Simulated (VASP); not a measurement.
**TbO: single point with r2SCAN**

TbO:

```
Tb O
1.0
     2.78384    0.00000    0.00000
     0.00000    2.78384    0.00000
     0.00000    0.00000    2.78384
Tb O
1 1
Direct
  0.00000 0.00000 0.00000
  0.50000 0.50000 0.50000
```

The cell comes from a database or a generator and needn't be the stable form of this composition.

| Quantity | Value |
| --- | --- |
| Program | VASP 6.6.1 |
| Task | single point |
| Functional | r2SCAN |
| Potentials or basis | VASP PAW PBE potentials, release 64 (Tb, O) |
| Cutoff | 520 eV |
| k mesh | 7 × 7 × 7 |
| Occupations | gaussian, width 0.05 eV |
| Spin | collinear spin, zero start |
| Starting moments | [0.0, 0.0] μB |

The pressure is 42.2 GPa, the band gap on the k mesh is none (metal or under the smearing width) and the net moment is -1.64 μB per cell. The site moments are Tb -1.57; O +0.02 μB and the valence electrons inside the program's atomic spheres are Tb 16.79; O 5.12.

Levels at points of the mesh, in eV from the Fermi level:
Spin up:
| k point | band 10 | band 11 | band 12 | band 13 | band 14 | band 15 |
| --- | --- | --- | --- | --- | --- | --- |
| (0.00, 0.00, 0.00) | -1.44 | -1.44 | 0.24 | 0.24 | 0.24 | 2.42 |
Spin down:
```csv
k point,band 10,band 11,band 12,band 13,band 14,band 15,band 16,band 17
"(0.00, 0.00, 0.00)",-2.59,-2.59,-1.90,-1.90,0.48,0.48,0.48,1.57
```

It took 110 s on 1 thread of Intel(R) Xeon(R) 6975P-C (Granite Rapids), with other jobs on the host, peak memory 0.18 GiB.

Caveat: the magnetic or orbital state may not be the lowest; the pressure on the cell as given is tens of GPa; the PAW data sets were made with another functional, which shifts forces and pressure a little; spin-orbit coupling is left out, which moves the levels of the heavy elements; without U or exact exchange the f levels are misplaced, which can close gaps and shift moments and volumes. With open d or f shells a metallic result of r2SCAN can be an artefact of self-interaction; +U or a hybrid may open a gap.
